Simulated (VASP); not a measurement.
Level of theory: PBE GGA + U (Dudarev), VASP's PBE PAW potentials (set 64) (plane waves; VASP).

A VASP calculation is set up with these files.

### INCAR
```
SIGMA=0.02   # width (eV)
SYSTEM=ZnSnO3
ISMEAR=-1   # Fermi-Dirac
LDAUL=2 -1 -1
EDIFF=1E-6   # SCF stop (eV)
ALGO=Normal   # blocked Davidson
GGA=PE
NELM=100   # most electronic steps
LDAU=.TRUE.
ISIF=2   # forces and stress, cell fixed
LWAVE=.FALSE.
LCHARG=.FALSE.
LREAL=.FALSE.
LDAUJ=0 0 0
ENCUT=400
LDAUU=6.0 0 0
LASPH=.TRUE.
LDAUTYPE=2   # Dudarev
LMAXMIX=4   # l cut-off of mixed one-centre charges
PREC=Accurate
```

File POSCAR:
```
ZnSnO3
1
    2.6754450000     1.5446690000     4.7414830000
   -2.6754450000     1.5446690000     4.7414830000
    0.0000000000    -3.0893380000     4.7414830000
Zn Sn O
2 2 6
Direct
  0.2840700000   0.2840700000   0.2840700000
  0.7840700000   0.7840700000   0.7840700000
  0.0018400000   0.0018400000   0.0018400000
  0.5018400000   0.5018400000   0.5018400000
  0.8927700000   0.2128100000   0.6071000000
  0.6071000000   0.8927700000   0.2128100000
  0.2128100000   0.6071000000   0.8927700000
  0.1071000000   0.7128100000   0.3927700000
  0.7128100000   0.3927700000   0.1071000000
  0.3927700000   0.1071000000   0.7128100000
```

File KPOINTS:
```
kpoints
0
G
5 5 5
```

POTCAR, in this order: Zn Sn_d O (PBE.64 set). Program: vasp_std.

At this cut-off the stress carries a Pulay error, which pulls relaxed volumes low.

Question: Predict the energy per atom (σ→0), pressure.

Answer: 
```
Item                            Value
---------------------  --------------
energy per atom (σ→0)  -5.465 eV/atom
pressure                    -8.99 GPa
```

### OSZICAR
```
...
DAV:  10    -0.546451115751E+02    0.73358E-02   -0.69642E-02  2712   0.160E+00    0.157E-01
DAV:  11    -0.546457318980E+02   -0.62032E-03   -0.43374E-03  2392   0.462E-01    0.103E-01
DAV:  12    -0.546457989624E+02   -0.67064E-04   -0.59785E-04  2232   0.328E-01    0.417E-02
DAV:  13    -0.546458102449E+02   -0.11283E-04   -0.70478E-05  2632   0.575E-02    0.367E-02
DAV:  14    -0.546458010742E+02    0.91707E-05   -0.54515E-05  2600   0.594E-02    0.224E-02
DAV:  15    -0.546457996120E+02    0.14622E-05   -0.10300E-05  2056   0.480E-02    0.917E-03
DAV:  16    -0.546457994279E+02    0.18410E-06   -0.14232E-06  1384   0.955E-03
   1 F= -.54645799E+02 E0= -.54645799E+02  d E =-.985013E-12
```

The structure comes from a computed database's ZnSnO3 entry; how it stands against other phases isn't given here. The cell was not relaxed at this level. The run is one of a series of settings (LDAU = .TRUE., LDAUJ = 0 0 0, LDAUL = 2 -1 -1, LDAUTYPE = 2, LDAUU = 6.0 0 0 against the base run), some of them coarse on purpose.
